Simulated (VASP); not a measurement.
Level of theory: PBE GGA, VASP's PBE PAW potentials (set 64) (plane waves; VASP).

The input files of a VASP run:

POSCAR:
```
KCl
1
    0.0000000000     2.7673375818     2.7673375818
    2.7673375818    -0.0000000000     2.7673375818
    2.7673375818     2.7673375818     0.0000000000
K Cl
1 1
Direct
  0.0000000000   0.0000000000   0.0000000000
  0.5000000000   0.5000000000   0.5000000000
```

### KPOINTS
```
Automatic mesh
0
Gamma
8 8 8
0 0 0
```

**INCAR**
```
# general
SYSTEM  = KCl
PREC    = Accurate
ENCUT   = 500
LREAL   = F
LASPH   = T

# electronic loop
EDIFF   = 1E-6
NELM    = 100
ALGO    = Normal

# smearing
ISMEAR  = 0
SIGMA   = 0.05

# functional
GGA     = PE

# ions
IBRION  = 2
NSW     = 40
ISIF    = 3
EDIFFG  = -0.02
PSTRESS = 200

# output
LWAVE   = F
LCHARG  = F
```

POTCAR, in this order: K_sv Cl (PBE.64 set). Program: vasp_std.

What VASP printed:

### OUTCAR
```
 ion  position               nearest neighbor table
   1  0.000  0.000  0.000-   2 2.77   2 2.77   2 2.77   2 2.77   2 2.77   2 2.77
   2  0.500  0.500  0.500-   1 2.77   1 2.77   1 2.77   1 2.77   1 2.77   1 2.77
  LATTYP: Found a face centered cubic cell.
 ALAT       =     5.5346751636
 Subroutine PRICEL returns:
 Original cell was already a primitive cell.
 Subroutine GETGRP returns: Found 48 space group operations
The static configuration has the point symmetry O_h .
The dynamic configuration has the point symmetry O_h .
 Subroutine INISYM returns: Found 48 space group operations
 Subroutine IBZKPT returns following result:
 Found     29 irreducible k-points:

 Following reciprocal coordinates:
            Coordinates               Weight
  0.000000  0.000000  0.000000      1.000000
  0.125000  0.000000  0.000000      8.000000
  0.250000  0.000000  0.000000      8.000000
  0.375000  0.000000  0.000000      8.000000
  0.500000  0.000000  0.000000      4.000000
  0.125000  0.125000  0.000000      6.000000
  0.250000  0.125000  0.000000     24.000000
  0.375000  0.125000  0.000000     24.000000
  0.500000  0.125000  0.000000     24.000000
 -0.375000  0.125000  0.000000     24.000000
 -0.250000  0.125000  0.000000     24.000000
 -0.125000  0.125000  0.000000     12.000000
  0.250000  0.250000  0.000000      6.000000
  0.375000  0.250000  0.000000     24.000000
  0.500000  0.250000  0.000000     24.000000
 -0.375000  0.250000  0.000000     24.000000
 -0.250000  0.250000  0.000000     12.000000
  0.375000  0.375000  0.000000      6.000000
  0.500000  0.375000  0.000000     24.000000
 -0.375000  0.375000  0.000000     12.000000
  0.500000  0.500000  0.000000      3.000000
  0.375000  0.250000  0.125000     24.000000
  0.500000  0.250000  0.125000     48.000000
 -0.375000  0.250000  0.125000     24.000000
...
```

OSZICAR:
```
       N       E                     dE             d eps       ncg     rms          rms(c)
DAV:   1     0.106041036340E+03    0.10604E+03   -0.74699E+03   696   0.121E+03
DAV:   2    -0.879590869193E+00   -0.10692E+03   -0.99837E+02   868   0.291E+02
DAV:   3    -0.597586566268E+01   -0.50963E+01   -0.50695E+01   900   0.589E+01
DAV:   4    -0.613677995156E+01   -0.16091E+00   -0.16074E+00  1148   0.101E+01
DAV:   5    -0.613821289584E+01   -0.14329E-02   -0.14329E-02   900   0.101E+00    0.751E+00
DAV:   6    -0.588123635745E+01    0.25698E+00   -0.48565E-01   824   0.480E+00    0.565E+00
DAV:   7    -0.586973763734E+01    0.11499E-01   -0.17710E-01   888   0.291E+00    0.260E+00
DAV:   8    -0.587670379021E+01   -0.69662E-02   -0.23772E-02   920   0.151E+00    0.359E-01
DAV:   9    -0.587672563272E+01   -0.21843E-04   -0.55340E-04   916   0.221E-01    0.139E-01
DAV:  10    -0.587713454692E+01   -0.40891E-03   -0.67895E-04   820   0.214E-01    0.668E-02
DAV:  11    -0.587712982844E+01    0.47185E-05   -0.38875E-05   900   0.624E-02    0.144E-02
DAV:  12    -0.587713130022E+01   -0.14718E-05   -0.72821E-06   872   0.262E-02    0.837E-03
DAV:  13    -0.587713160413E+01   -0.30391E-06   -0.11509E-06   664   0.114E-02
   1 F= -.58615511E+00 E0= -.58615511E+00  d E =-.586155E+00
       N       E                     dE             d eps       ncg     rms          rms(c)
DAV:   1    -0.586166259156E+01    0.15469E-01   -0.21439E-02   868   0.157E+00    0.192E-01
DAV:   2    -0.586096537899E+01    0.69721E-03   -0.16657E-03   856   0.408E-01    0.846E-02
DAV:   3    -0.586078134364E+01    0.18404E-03   -0.61035E-04  1200   0.225E-01    0.652E-02
DAV:   4    -0.586079213361E+01   -0.10790E-04   -0.18919E-05  1148   0.306E-02    0.304E-02
DAV:   5    -0.586079978273E+01   -0.76491E-05   -0.15885E-05  1144   0.218E-02    0.445E-03
DAV:   6    -0.586079984236E+01   -0.59631E-07   -0.38235E-07   564   0.721E-03
   2 F= -.58616588E+00 E0= -.58616588E+00  d E =-.107718E-04
```

**OUTCAR**
```
------------------------ aborting loop because EDIFF is reached ----------------------------------------
  FORCE on cell =-STRESS in cart. coord.  units (eV):
  Direction    XX          YY          ZZ          XY          YZ          ZX
  --------------------------------------------------------------------------------------
  Total        5.3109067      5.3109067      5.3109067     -0.0000000      0.0000000      0.0000000
  in kB      201.3753671    201.3753671    201.3753671     -0.0000000      0.0000000      0.0000000
  external PRESSURE =       1.3753671 kB  Pullay stress =     200.0000000 kB
  volume of cell :       42.25
      direct lattice vectors                 reciprocal lattice vectors
     0.000000000  2.764485433  2.764485433    -0.180865485  0.180865485  0.180865485
     2.764485433  0.000000000  2.764485433     0.180865485 -0.180865485  0.180865485
     2.764485433  2.764485433 -0.000000000     0.180865485  0.180865485 -0.180865485
  FREE ENERGIE OF THE ION-ELECTRON SYSTEM (eV)
  ---------------------------------------------------
  free  energy   TOTEN  =        -5.8607998424 eV

  energy  without entropy=       -5.8607998424  energy(sigma->0) =       -5.86079984
  enthalpy is  TOTEN    =        -0.5861658819 eV   P V=        5.2746339604

 reached required accuracy - stopping structural energy minimisation
```
(Selected blocks of OUTCAR.)

CONTCAR:
```
KCl
   1.00000000000000
     0.0000000000000000    2.7644854333853903    2.7644854333853903
     2.7644854333853903    0.0000000000000000    2.7644854333853903
     2.7644854333853903    2.7644854333853903   -0.0000000000000000
  K               Cl
     1     1
Direct
     1.0000000000000000    0.0000000000000000    0.0000000000000000
     0.5000000000000000    0.5000000000000000    0.5000000000000000
```

**OUTCAR**
```
 val. band max:        0.2658742732   @ k =   0.0000   0.0000   0.0000

 cond. band min:       6.0468828468   @ k =   0.5000   0.5000   0.0000


 Fermi energy:         0.5943593157

 k-point     1 :       0.0000    0.0000    0.0000
  band No.  band energies     occupation
      1     -26.2749      2.00000
      2     -12.4713      2.00000
      3      -9.7086      2.00000
      4      -9.7086      2.00000
      5      -9.7086      2.00000
      6       0.2659      2.00000
      7       0.2659      2.00000
      8       0.2659      2.00000
      9       7.1417      0.00000
     10       8.4945      0.00000
     11       8.4945      0.00000
     12       8.4945      0.00000

 k-point     2 :       0.1250    0.0000    0.0000
  band No.  band energies     occupation
      1     -26.2638      2.00000
      2     -12.5665      2.00000
      3      -9.7114      2.00000
      4      -9.7114      2.00000
      5      -9.5957      2.00000
      6      -0.0868      2.00000
      7       0.1280      2.00000
      8       0.1280      2.00000
      9       7.6512      0.00000
     10       8.4509      0.00000
     11       8.7823      0.00000
     12       8.7823      0.00000

 k-point     3 :       0.2500    0.0000    0.0000
  band No.  band energies     occupation
      1     -26.2371      2.00000
      2     -12.7734      2.00000
      3      -9.7177      2.00000
      4      -9.7177      2.00000
      5      -9.3419      2.00000
      6      -0.8156      2.00000
      7      -0.1784      2.00000
      8      -0.1784      2.00000
      9       8.2081      0.00000
     10       9.1619      0.00000
     11       9.6016      0.00000
     12       9.6016      0.00000

 k-point     4 :       0.3750    0.0000    0.0000
  band No.  band energies     occupation
      1     -26.2102      2.00000
      2     -12.9573      2.00000
      3      -9.7238      2.00000
      4      -9.7238      2.00000
      5      -9.1046      2.00000
      6      -1.4395      2.00000
...
```

The compound is KCl in the rock salt structure. This run relaxes it under an external pressure of 20 GPa, where real KCl has the caesium chloride structure, so the rock salt cell here is a hypothetical one and not the stable phase. Symmetry was kept, so distortions that lower it aren't found.
